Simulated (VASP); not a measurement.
These are PBE GGA, VASP's PBE PAW potentials (set 64) (plane waves; VASP) values and carry that method's errors.

The input files of a VASP run:

INCAR:
```
EDIFF = 1E-6   # SCF stop (eV)
SIGMA = 0.2   # width (eV)
LASPH = .TRUE.   # aspherical one-centre terms
ENCUT = 180   # plane-wave cut-off (eV)
IDIPOL = 3
ISMEAR = 0   # Gaussian
LDIPOL = .TRUE.
LWAVE = .FALSE.
GGA = PE
ISIF = 2   # forces and stress, cell fixed
NELM = 100
PREC = Accurate
SYSTEM = AlCo
ALGO = Normal   # blocked Davidson
DIPOL = 0.5 0.5 0.5
LREAL = .FALSE.
LMAXMIX = 4   # l cut-off of mixed one-centre charges
LCHARG = .FALSE.
```

**POSCAR**
```
AlCo
1
    2.8562820000     0.0000000000     0.0000000000
    0.0000000000     2.8562820000     0.0000000000
    0.0000000000     0.0000000000    22.0100000000
Al Co
4 4
Direct
  0.5000000000   0.5000000000   0.2726030000
  0.5000000000   0.5000000000   0.4025440000
  0.5000000000   0.5000000000   0.5324850000
  0.5000000000   0.5000000000   0.6624260000
  0.0000000000   0.0000000000   0.3375740000
  0.0000000000   0.0000000000   0.4675150000
  0.0000000000   0.0000000000   0.5974560000
  0.0000000000   0.0000000000   0.7273970000
```

**KPOINTS**
```
Automatic
0
Gamma
 15 15 1
0 0 0
```

POTCAR, in this order: Al Co (PBE.64 set). Program: vasp_std.

The run wrote:

File OSZICAR:
```
       N       E                     dE             d eps       ncg     rms          rms(c)
DAV:   1     0.122868180453E+03    0.12287E+03   -0.11686E+04  2323   0.649E+02
DAV:   2    -0.424808636773E+02   -0.16535E+03   -0.15669E+03  2278   0.196E+02
DAV:   3    -0.518316745881E+02   -0.93508E+01   -0.88167E+01  2778   0.454E+01
DAV:   4    -0.521528034009E+02   -0.32113E+00   -0.31643E+00  2718   0.856E+00
DAV:   5    -0.521635972701E+02   -0.10794E-01   -0.10786E-01  3075   0.140E+00    0.349E+01
DAV:   6    -0.255918924288E+03   -0.20376E+03   -0.19794E+03  4166   0.263E+02    0.118E+02
DAV:   7    -0.774761070898E+02    0.17844E+03   -0.23287E+03  3905   0.121E+02    0.506E+01
DAV:   8    -0.715473359457E+02    0.59288E+01   -0.45278E+02  3070   0.129E+02    0.378E+01
DAV:   9    -0.511116930315E+02    0.20436E+02   -0.13482E+02  2949   0.922E+01    0.366E+01
DAV:  10    -0.442387746256E+02    0.68729E+01   -0.58565E+01  2786   0.520E+01    0.160E+01
DAV:  11    -0.412558394734E+02    0.29829E+01   -0.20013E+01  2855   0.430E+01    0.101E+01
DAV:  12    -0.409327692096E+02    0.32307E+00   -0.45841E+00  2869   0.197E+01    0.688E+00
DAV:  13    -0.413386248807E+02   -0.40586E+00   -0.58601E+00  2881   0.163E+01    0.897E+00
DAV:  14    -0.407327450850E+02    0.60588E+00   -0.13906E+00  2757   0.882E+00    0.532E+00
DAV:  15    -0.406422527996E+02    0.90492E-01   -0.40740E-01  2353   0.357E+00    0.393E+00
DAV:  16    -0.405729319610E+02    0.69321E-01   -0.34432E-01  2817   0.397E+00    0.143E+00
DAV:  17    -0.406094686402E+02   -0.36537E-01   -0.13728E-01  2852   0.269E+00    0.305E+00
DAV:  18    -0.405780837072E+02    0.31385E-01   -0.18629E-02  2559   0.101E+00    0.250E+00
DAV:  19    -0.405605591603E+02    0.17525E-01   -0.95557E-03  2655   0.639E-01    0.189E+00
DAV:  20    -0.405617998452E+02   -0.12407E-02   -0.32717E-04  2325   0.124E-01    0.187E+00
DAV:  21    -0.405620169320E+02   -0.21709E-03   -0.55266E-05  2590   0.571E-02    0.185E+00
DAV:  22    -0.405612526529E+02    0.76428E-03   -0.19301E-02  2411   0.887E-01    0.219E+00
DAV:  23    -0.405590296086E+02    0.22230E-02   -0.23618E-03  2468   0.285E-01    0.225E+00
DAV:  24    -0.405458657417E+02    0.13164E-01   -0.56437E-03  2517   0.449E-01    0.185E+00
DAV:  25    -0.405434998305E+02    0.23659E-02   -0.59880E-04  2512   0.131E-01    0.171E+00
DAV:  26    -0.405411117071E+02    0.23881E-02   -0.64927E-04  2504   0.197E-01    0.156E+00
DAV:  27    -0.405265022996E+02    0.14609E-01   -0.48993E-02  2731   0.141E+00    0.260E-01
DAV:  28    -0.405302199048E+02   -0.37176E-02   -0.13358E-03  2173   0.268E-01    0.275E-01
DAV:  29    -0.405306735765E+02   -0.45367E-03   -0.44171E-03  2610   0.418E-01    0.338E-01
DAV:  30    -0.405300854265E+02    0.58815E-03   -0.14400E-03  2445   0.259E-01    0.103E-01
DAV:  31    -0.405302615057E+02   -0.17608E-03   -0.23758E-04  2238   0.799E-02    0.104E-01
DAV:  32    -0.405303125589E+02   -0.51053E-04   -0.19314E-04  2427   0.864E-02    0.102E-01
DAV:  33    -0.405303560295E+02   -0.43471E-04   -0.85042E-05  2417   0.792E-02    0.150E-01
DAV:  34    -0.405303184682E+02    0.37561E-04   -0.41075E-04  2850   0.131E-01    0.463E-02
DAV:  35    -0.405303863325E+02   -0.67864E-04   -0.19236E-05  2233   0.286E-02    0.392E-02
DAV:  36    -0.405303766135E+02    0.97189E-05   -0.13952E-05  2156   0.231E-02    0.321E-02
DAV:  37    -0.405303740212E+02    0.25923E-05   -0.30205E-06  1357   0.120E-02    0.195E-02
DAV:  38    -0.405303744876E+02   -0.46636E-06   -0.84720E-06  1459   0.173E-02
   1 F= -.40530374E+02 E0= -.40451651E+02  d E =-.157448E+00
```

### OUTCAR
```
------------------------ aborting loop because EDIFF is reached ----------------------------------------
  FORCE on cell =-STRESS in cart. coord.  units (eV):
  Direction    XX          YY          ZZ          XY          YZ          ZX
  --------------------------------------------------------------------------------------
  Total      -64.6714014    -64.6714014    -62.6218882      0.0000000      0.0000000      0.0000000
  in kB     -577.0329938   -577.0329938   -558.7461357      0.0000000      0.0000000      0.0000000
  external PRESSURE =    -570.9373744 kB  Pullay stress =       0.0000000 kB
  volume of cell :      179.57
      direct lattice vectors                 reciprocal lattice vectors
     2.856282000  0.000000000  0.000000000     0.350105487  0.000000000  0.000000000
     0.000000000  2.856282000  0.000000000     0.000000000  0.350105487  0.000000000
     0.000000000  0.000000000 22.010000000     0.000000000  0.000000000  0.045433894
 POSITION                                       TOTAL-FORCE (eV/Angst)
 -----------------------------------------------------------------------------------
      1.42814      1.42814      5.99999         0.000000      0.000000      0.666516
      1.42814      1.42814      8.85999        -0.000000      0.000000      0.169603
      1.42814      1.42814     11.71999        -0.000000      0.000000      0.088967
      1.42814      1.42814     14.58000        -0.000000      0.000000      0.733643
      0.00000      0.00000      7.43000        -0.000000      0.000000     -0.548793
      0.00000      0.00000     10.29001        -0.000000      0.000000      0.062226
      0.00000      0.00000     13.15001        -0.000000      0.000000     -0.195441
      0.00000      0.00000     16.01001        -0.000000     -0.000000     -0.976720
 -----------------------------------------------------------------------------------
    total drift:                               -0.000000     -0.000000     -0.005297
  FREE ENERGIE OF THE ION-ELECTRON SYSTEM (eV)
  ---------------------------------------------------
  free  energy   TOTEN  =       -40.5303744876 eV

  energy  without entropy=      -40.3729269116  energy(sigma->0) =      -40.45165070
```
(Selected blocks of OUTCAR.)

The cut-off of 180 eV is far too low for Co's 3d states: the total energy and forces are not converged with the basis, though the SCF loop is. The large negative pressure is mostly a Pulay error, which pulls relaxed volumes low, and is no property of AlCo. The cell holds a wide vacuum, so values per volume refer to the whole cell.

The cell is a sheet with vacuum, built from a generated structure. The run is not spin-polarised, so no magnetic state was tried.
